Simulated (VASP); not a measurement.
# NiGe: structure and properties in VASP, part 6 of 9

What structure does NiGe take at this level, and what are its properties? The start is a cell from a database of measured crystal structures.

VASP 6.6.1; optB86b-vdW, DFT+U (Ni d 4 eV), spin-polarised from a ferromagnetic start; plane waves and PAW (Ni, Ge_d).

Still holding for the runs below: A U on the itinerant d states of such a compound is hard to justify; it moves the bands at the Fermi level.

So far, pressure (GPa): step 2 (full relaxation (optB86b-vdW + U)) -0.0324; step 3 (second relaxation) 0.00877; step 4 (single point with fields (optB86b-vdW + U)) -0.0112; step 5 (band structure (optB86b-vdW + U)) -0.00355.

## 6. Density of states (optB86b-vdW + U)

A density of states needs more k-points than a total energy; ISMEAR = -5 takes tetrahedra, and LORBIT projects the states on the PAW spheres. The mesh is finer than in the run before.

The input, INCAR:

```
SYSTEM = NiGe
PREC = Accurate
ENCUT = 410
EDIFF = 1E-06
NELM = 100
ISMEAR = -5
SIGMA = 0.05
LREAL = .FALSE.
ALGO = Normal
GGA = MK
AGGAC = 0
LUSE_VDW = .TRUE.
PARAM1 = 0.1234
PARAM2 = 1
LASPH = .TRUE.
NBANDS = 78
ISPIN = 2
MAGMOM = 1 1 1 1 0 0 0 0
LDAU = .TRUE.
LDAUTYPE = 2
LDAUL = 2 -1
LDAUU = 4 0
LDAUJ = 0 0
LDAUPRINT = 1
LMAXMIX = 4
LORBIT = 11
LWAVE = .FALSE.
LCHARG = .FALSE.
KPAR = 4
NEDOS = 2001
```

The input, POSCAR:

```
NiGe
1.0
    5.2469992178      0.0000000000      0.0000000000
    0.0000000000      3.4537825092      0.0000000000
    0.0000000000      0.0000000000      5.7191339554
Ni Ge
4 4
Direct
    0.9928711666      0.7500000000      0.1925411060
    0.0071288334      0.2500000000      0.8074588940
    0.5071288334      0.2500000000      0.6925411060
    0.4928711666      0.7500000000      0.3074588940
    0.8073138973      0.7500000000      0.5902874094
    0.1926861027      0.2500000000      0.4097125906
    0.6926861027      0.2500000000      0.0902874094
    0.3073138973      0.7500000000      0.9097125906
```

The input, KPOINTS:

```
Automatic mesh
0
Gamma
8 11 7
0 0 0
```

Potentials, in the order of the species: Ni and Ge_d (PBE family, release 64).

Command:

```console
$ mpirun -np 4 vasp_std
```

Output:

```text
[... set-up lines as in an earlier step ...]
 entering main loop
       N       E                     dE             d eps       ncg     rms          rms(c)
DAV:   1     0.940594636846E+03    0.94059E+03   -0.30033E+04 48186   0.290E+03
DAV:   2     0.183423348129E+03   -0.75717E+03   -0.68211E+03 37440   0.686E+02
DAV:   3     0.159456615899E+01   -0.18183E+03   -0.17341E+03 38020   0.191E+02
DAV:   4    -0.107908893391E+02   -0.12385E+02   -0.12276E+02 41718   0.582E+01
DAV:   5    -0.110451970414E+02   -0.25431E+00   -0.25416E+00 42098   0.949E+00    0.191E+01
DAV:   6    -0.139014903019E+02   -0.28563E+01   -0.16412E+01 51532   0.455E+01    0.180E+01
DAV:   7    -0.961253199395E+01    0.42890E+01   -0.76994E+00 42904   0.327E+01    0.444E+00
DAV:   8    -0.963476646326E+01   -0.22234E-01   -0.54205E-01 47276   0.447E+00    0.233E+00
DAV:   9    -0.962206929201E+01    0.12697E-01   -0.14649E-01 41848   0.295E+00    0.758E-01
DAV:  10    -0.962573158369E+01   -0.36623E-02   -0.14372E-02 46270   0.908E-01    0.318E-01
DAV:  11    -0.962703804045E+01   -0.13065E-02   -0.51325E-03 42938   0.425E-01    0.142E-01
DAV:  12    -0.962740242874E+01   -0.36439E-03   -0.10901E-03 41338   0.250E-01    0.665E-02
DAV:  13    -0.962746036074E+01   -0.57932E-04   -0.16407E-04 44274   0.685E-02    0.401E-02
DAV:  14    -0.962746895462E+01   -0.85939E-05   -0.49330E-05 40000   0.410E-02    0.117E-02
DAV:  15    -0.962747075132E+01   -0.17967E-05   -0.36691E-06 36908   0.122E-02    0.520E-03
DAV:  16    -0.962747152480E+01   -0.77348E-06   -0.21030E-06 28280   0.712E-03
   1 F= -.96274715E+01 E0= -.96274715E+01  d E =0.000000E+00  mag=    -0.0002
 -----------------------------------------------------------------------------
|                                                                             |
|           W    W    AA    RRRRR   N    N  II  N    N   GGGG   !!!           |
|           W    W   A  A   R    R  NN   N  II  NN   N  G    G  !!!           |
|           W    W  A    A  R    R  N N  N  II  N N  N  G       !!!           |
|           W WW W  AAAAAA  RRRRR   N  N N  II  N  N N  G  GGG   !            |
|           WW  WW  A    A  R   R   N   NN  II  N   NN  G    G                |
|           W    W  A    A  R    R  N    N  II  N    N   GGGG   !!!           |
|                                                                             |
|     Tetrahedron method does not include variations of the Fermi             |
|     occupations, so forces and stress will be inaccurate. We suggest        |
|     using a different smearing scheme ISMEAR = 1 or 2 for metals in         |
|     relaxations.                                                            |
|                                                                             |
 -----------------------------------------------------------------------------
```

Wall time 3 min (4 MPI ranks of Intel Xeon 6975P-C (Granite Rapids), shared host); peak memory 4.3 GiB.

Parts of OUTCAR (step 6):

```text
   k-points           NKPTS =    120   k-points in BZ     NKDIM =    120   number of bands    NBANDS=     78

   NELECT =      96.0000    total number of electrons

atom =   1  type =  1  l = 2

 onsite density matrix

spin component  1

  0.8586 -0.0387 -0.0000  0.0000  0.0000
 -0.0387  0.8463 -0.0000 -0.0000 -0.0000
 -0.0000 -0.0000  0.8872  0.0243  0.0108
  0.0000 -0.0000  0.0243  0.8728  0.0214
  0.0000 -0.0000  0.0108  0.0214  0.8956

spin component  2

 occupancies and eigenvectors

  o =  0.8133  v =  0.0000  0.0000  0.0000  0.0000  0.0000  0.6490  0.7608  0.0000 -0.0000 -0.0000      0.0000  0.0000  0.0000  0.0000  0.0000  0.0000  0.0000  0.0000  0.0000  0.0000
  o =  0.8133  v =  0.6490  0.7608  0.0000 -0.0000 -0.0000  0.0000  0.0000  0.0000  0.0000  0.0000      0.0000  0.0000  0.0000  0.0000  0.0000  0.0000  0.0000  0.0000  0.0000  0.0000
  o =  0.8514  v =  0.0000  0.0000  0.0000  0.0000  0.0000  0.0000 -0.0000 -0.4789  0.8303 -0.2851      0.0000  0.0000  0.0000  0.0000  0.0000  0.0000  0.0000  0.0000  0.0000  0.0000
  o =  0.8515  v =  0.0000 -0.0000 -0.4791  0.8302 -0.2850  0.0000  0.0000  0.0000  0.0000  0.0000      0.0000  0.0000  0.0000  0.0000  0.0000  0.0000  0.0000  0.0000  0.0000  0.0000
  o =  0.8810  v =  0.0000 -0.0000  0.6802  0.1460 -0.7183  0.0000  0.0000  0.0000  0.0000  0.0000      0.0000  0.0000  0.0000  0.0000  0.0000  0.0000  0.0000  0.0000  0.0000  0.0000
  o =  0.8810  v =  0.0000  0.0000  0.0000  0.0000  0.0000  0.0000 -0.0000  0.6804  0.1459 -0.7182      0.0000  0.0000  0.0000  0.0000  0.0000  0.0000  0.0000  0.0000  0.0000  0.0000
  o =  0.8916  v =  0.0000  0.0000  0.0000  0.0000  0.0000 -0.7608  0.6490  0.0000 -0.0000 -0.0000      0.0000  0.0000  0.0000  0.0000  0.0000  0.0000  0.0000  0.0000  0.0000  0.0000
  o =  0.8916  v = -0.7608  0.6490  0.0000 -0.0000 -0.0000  0.0000  0.0000  0.0000  0.0000  0.0000      0.0000  0.0000  0.0000  0.0000  0.0000  0.0000  0.0000  0.0000  0.0000  0.0000
  o =  0.9232  v =  0.0000  0.0000  0.0000  0.0000  0.0000  0.0000  0.0000  0.5547  0.5379  0.6348      0.0000  0.0000  0.0000  0.0000  0.0000  0.0000  0.0000  0.0000  0.0000  0.0000
  o =  0.9232  v =  0.0000  0.0000  0.5547  0.5380  0.6347  0.0000  0.0000  0.0000  0.0000  0.0000      0.0000  0.0000  0.0000  0.0000  0.0000  0.0000  0.0000  0.0000  0.0000  0.0000

atom =   2  type =  1  l = 2

 onsite density matrix

spin component  1

  0.8586 -0.0387  0.0000 -0.0000  0.0000
 -0.0387  0.8463 -0.0000 -0.0000  0.0000
  0.0000 -0.0000  0.8872  0.0243  0.0108
 -0.0000 -0.0000  0.0243  0.8728  0.0214
  0.0000  0.0000  0.0108  0.0214  0.8956

spin component  2

 occupancies and eigenvectors

  o =  0.8133  v =  0.0000  0.0000  0.0000  0.0000  0.0000  0.6490  0.7608 -0.0000  0.0000 -0.0000      0.0000  0.0000  0.0000  0.0000  0.0000  0.0000  0.0000  0.0000  0.0000  0.0000
  o =  0.8133  v =  0.6490  0.7608 -0.0000  0.0000 -0.0000  0.0000  0.0000  0.0000  0.0000  0.0000      0.0000  0.0000  0.0000  0.0000  0.0000  0.0000  0.0000  0.0000  0.0000  0.0000
  o =  0.8514  v =  0.0000  0.0000  0.0000  0.0000  0.0000  0.0000 -0.0000 -0.4789  0.8303 -0.2851      0.0000  0.0000  0.0000  0.0000  0.0000  0.0000  0.0000  0.0000  0.0000  0.0000
  o =  0.8515  v =  0.0000 -0.0000 -0.4791  0.8302 -0.2850  0.0000  0.0000  0.0000  0.0000  0.0000      0.0000  0.0000  0.0000  0.0000  0.0000  0.0000  0.0000  0.0000  0.0000  0.0000
  o =  0.8810  v =  0.0000  0.0000 -0.6802 -0.1460  0.7183  0.0000  0.0000  0.0000  0.0000  0.0000      0.0000  0.0000  0.0000  0.0000  0.0000  0.0000  0.0000  0.0000  0.0000  0.0000
  o =  0.8810  v =  0.0000  0.0000  0.0000  0.0000  0.0000  0.0000  0.0000 -0.6804 -0.1459  0.7182      0.0000  0.0000  0.0000  0.0000  0.0000  0.0000  0.0000  0.0000  0.0000  0.0000
  o =  0.8916  v =  0.0000  0.0000  0.0000  0.0000  0.0000 -0.7608  0.6490 -0.0000  0.0000 -0.0000      0.0000  0.0000  0.0000  0.0000  0.0000  0.0000  0.0000  0.0000  0.0000  0.0000
[...]
o =  0.8133  v = -0.6490  0.7608 -0.0000  0.0000  0.0000  0.0000  0.0000  0.0000  0.0000  0.0000      0.0000  0.0000  0.0000  0.0000  0.0000  0.0000  0.0000  0.0000  0.0000  0.0000
  o =  0.8514  v =  0.0000  0.0000  0.0000  0.0000  0.0000  0.0000 -0.0000  0.4789  0.8303  0.2851      0.0000  0.0000  0.0000  0.0000  0.0000  0.0000  0.0000  0.0000  0.0000  0.0000
  o =  0.8515  v =  0.0000 -0.0000  0.4791  0.8302  0.2850  0.0000  0.0000  0.0000  0.0000  0.0000      0.0000  0.0000  0.0000  0.0000  0.0000  0.0000  0.0000  0.0000  0.0000  0.0000
  o =  0.8810  v =  0.0000  0.0000  0.6802 -0.1460 -0.7183  0.0000  0.0000  0.0000  0.0000  0.0000      0.0000  0.0000  0.0000  0.0000  0.0000  0.0000  0.0000  0.0000  0.0000  0.0000
  o =  0.8810  v =  0.0000  0.0000  0.0000  0.0000  0.0000  0.0000 -0.0000 -0.6804  0.1459  0.7182      0.0000  0.0000  0.0000  0.0000  0.0000  0.0000  0.0000  0.0000  0.0000  0.0000
  o =  0.8916  v =  0.0000  0.0000  0.0000  0.0000  0.0000 -0.7608 -0.6490  0.0000 -0.0000 -0.0000      0.0000  0.0000  0.0000  0.0000  0.0000  0.0000  0.0000  0.0000  0.0000  0.0000
  o =  0.8916  v = -0.7608 -0.6490  0.0000 -0.0000 -0.0000  0.0000  0.0000  0.0000  0.0000  0.0000      0.0000  0.0000  0.0000  0.0000  0.0000  0.0000  0.0000  0.0000  0.0000  0.0000
  o =  0.9232  v =  0.0000  0.0000  0.0000  0.0000  0.0000  0.0000 -0.0000  0.5547 -0.5379  0.6348      0.0000  0.0000  0.0000  0.0000  0.0000  0.0000  0.0000  0.0000  0.0000  0.0000
  o =  0.9232  v =  0.0000 -0.0000  0.5547 -0.5380  0.6347  0.0000  0.0000  0.0000  0.0000  0.0000      0.0000  0.0000  0.0000  0.0000  0.0000  0.0000  0.0000  0.0000  0.0000  0.0000

 E-fermi :   8.9243

 spin component 1
 k-point     1 :       0.0000    0.0000    0.0000
  band No.  band energies     occupation
    ...
     44       6.8138      1.00000
     45       7.1564      1.00000
     46       7.6416      1.00000
     47       7.8402      1.00000
     48       8.0683      1.00000
     49       9.6238      0.00000
     50       9.9370      0.00000
     51      12.9393      0.00000
     52      13.2177      0.00000
     53      13.5282      0.00000
    ...

 k-point     2 :       0.1250    0.0000    0.0000
  band No.  band energies     occupation
    ...
     44       6.8510      1.00000
     45       7.0482      1.00000
     46       7.4952      1.00000
     47       7.9040      1.00000
     48       8.3178      1.00801
     49       9.9052      0.00000
     50      10.3868      0.00000
     51      13.0132      0.00000
     52      13.0393      0.00000
     53      13.3915      0.00000
    ...

Total vdW correction in eV:     16.8395049

  Total        0.9616897     -0.4320198     -0.2605880     -0.0000000      0.0000000      0.0000000
  in kB       14.8665186     -6.6784849     -4.0283645     -0.0000000      0.0000000      0.0000000
  external PRESSURE =       1.3865564 kB  Pullay stress =       0.0000000 kB

 POSITION                                       TOTAL-FORCE (eV/Angst)
 -----------------------------------------------------------------------------------
      5.20959      2.59034      1.10117        -0.003478      0.000000     -0.025770
      0.03740      0.86345      4.61797         0.003478     -0.000000      0.025770
      2.66090      0.86345      3.96074         0.003478     -0.000000     -0.025770
      2.58609      2.59034      1.75840        -0.003478     -0.000000      0.025770
      4.23598      2.59034      3.37593         0.000987     -0.000000     -0.004485
      1.01102      0.86345      2.34320        -0.000987      0.000000      0.004485
      3.63452      0.86345      0.51637        -0.000987      0.000000     -0.004485
      1.61248      2.59034      5.20277         0.000987     -0.000000      0.004485
 -----------------------------------------------------------------------------------
    total drift:                                0.000000     -0.000000     -0.000000

  FREE ENERGIE OF THE ION-ELECTRON SYSTEM (eV)
  ---------------------------------------------------
  free  energy   TOTEN  =        -9.6274715248 eV

  energy  without entropy=       -9.6274715248  energy(sigma->0) =       -9.62747152

Total vdW correction in eV:     16.8395515

 magnetization (x)
# of ion       s       p       d       tot
------------------------------------------
    1       -0.000   0.000  -0.000  -0.000
    2       -0.000   0.000  -0.000  -0.000
    3       -0.000   0.000  -0.000  -0.000
    4       -0.000   0.000  -0.000  -0.000
    5       -0.000   0.000   0.000   0.000
    6       -0.000   0.000   0.000   0.000
    7       -0.000   0.000   0.000   0.000
    8       -0.000   0.000   0.000   0.000
--------------------------------------------------
tot         -0.000   0.000  -0.000  -0.000

[... 7 parts as in an earlier step ...]

[... 14 further parts left out ...]
```

With tetrahedra the forces and stress of a metal are not exact derivatives of the energy.

This step gave:

| Quantity | Value |
| --- | --- |
| irreducible k points | 120 |
| free energy (TOTEN) | -9.627 eV |
| Fermi energy | 8.924 eV |
| pressure | 0.1387 GPa |
| DOS at the Fermi level | 2.194 states/eV/cell |

The density of states has structure finer than the step of the table below, so its rows give means over 0.5 eV, whole bins alone (the curve runs from -12.0 to 2.90 eV). Peaks (eV: height): total -3.54: 22.4, -3.32: 20.3, -3.02: 24.3, -2.43: 26.2; Ni d -3.54: 17.3, -3.32: 16.0, -3.02: 20.2, -2.43: 23.3; Ge p -3.84: 1.51, -3.54: 1.75, -3.32: 1.54, -3.02: 1.21; Ni p -3.54: 0.607, -3.32: 0.525, -3.02: 0.561, -1.32: 0.466; Ni s -5.76: 0.504, -4.72: 0.352, -3.84: 0.346, -2.43: 0.242.

States under -12.0 eV and over 2.9 eV are left out; both spin channels agree and are summed. The density of states by energy, zero at the Fermi level; means over each step; values in states/eV/cell:

| energy (eV) | total | Ni d | Ge p | Ni p | Ni s | Ge s |
| --- | --- | --- | --- | --- | --- | --- |
| -11.5 | 1.00 | 0.00915 | 0.0278 | 0.0417 | 0.142 | 0.473 |
| -11.0 | 1.39 | 0.0232 | 0.0461 | 0.0757 | 0.157 | 0.670 |
| -10.5 | 1.39 | 0.0368 | 0.0526 | 0.0875 | 0.127 | 0.678 |
| -10.0 | 1.33 | 0.0525 | 0.0522 | 0.0924 | 0.0930 | 0.659 |
| -9.5 | 1.84 | 0.0965 | 0.0727 | 0.133 | 0.128 | 0.910 |
| -9.0 | 2.25 | 0.200 | 0.0782 | 0.140 | 0.166 | 1.12 |
| -8.5 | 4.09 | 0.516 | 0.0952 | 0.257 | 0.174 | 2.18 |
| -8.0 | 1.35 | 0.204 | 0.0221 | 0.0942 | 0.0235 | 0.746 |
| -7.5 | 0 | 0 | 0 | 0 | 0 | 0 |
| -7.0 | 0 | 0 | 0 | 0 | 0 | 0 |
| -6.5 | 0.0655 | 0.0135 | 0.0164 | 0.00260 | 0.0103 | 0.00203 |
| -6.0 | 2.28 | 0.542 | 0.558 | 0.0989 | 0.309 | 0.0739 |
| -5.5 | 4.24 | 1.22 | 1.00 | 0.210 | 0.435 | 0.130 |
| -5.0 | 3.88 | 1.53 | 0.813 | 0.167 | 0.301 | 0.127 |
| -4.5 | 4.10 | 2.03 | 0.729 | 0.153 | 0.242 | 0.106 |
| -4.0 | 8.64 | 5.69 | 1.08 | 0.255 | 0.249 | 0.0712 |
| -3.5 | 14.8 | 11.4 | 1.20 | 0.382 | 0.141 | 0.0579 |
| -3.0 | 17.5 | 14.5 | 0.901 | 0.403 | 0.100 | 0.0598 |
| -2.5 | 16.5 | 14.5 | 0.588 | 0.284 | 0.140 | 0.0419 |
| -2.0 | 10.9 | 9.33 | 0.426 | 0.256 | 0.123 | 0.0666 |
| -1.5 | 5.61 | 3.62 | 0.604 | 0.417 | 0.113 | 0.119 |
| -1.0 | 3.91 | 2.13 | 0.586 | 0.362 | 0.0988 | 0.110 |
| -0.5 | 2.37 | 1.24 | 0.380 | 0.207 | 0.0654 | 0.104 |
| 0.0 | 2.23 | 1.07 | 0.399 | 0.189 | 0.0658 | 0.133 |
| 0.5 | 2.55 | 1.09 | 0.510 | 0.216 | 0.0920 | 0.171 |
| 1.0 | 3.14 | 1.23 | 0.668 | 0.264 | 0.113 | 0.244 |
| 1.5 | 3.05 | 1.08 | 0.711 | 0.247 | 0.122 | 0.236 |
| 2.0 | 2.88 | 0.907 | 0.760 | 0.248 | 0.0993 | 0.204 |
| 2.5 | 2.81 | 0.807 | 0.771 | 0.226 | 0.147 | 0.185 |

The finer mesh and the other smearing move the Fermi level by -0.03 eV from the 5×8×5 run, a small shift, which tests the Fermi level alone. Of the states within 0.3 eV of the Fermi level, the largest shares in the PAW spheres are Ni d 48 %, Ge p 18 % and Ni p 8 %. The rest lies in smaller channels or between the spheres.

[end of part 6 of 9]

[Lines on the potential files, build, host, timing and source positions are cut from VASP's logs without a mark.]

[Logs are printed without paths, hosts, clocks, repeated set-up lines and the standing remarks that a program may print on its own settings, such as how far it seeks lower states.]

[Hosts, paths, dates, database ids (printed as entryN), source tags and the programs' standing remarks are cut or masked in the printed files.]

[A measured line is paired with the nearest computed mode of its activity, which favours agreement.]

[In band tables of VASP the shares of atoms and orbitals are scaled to a sum of 1 inside the atoms' spheres.]
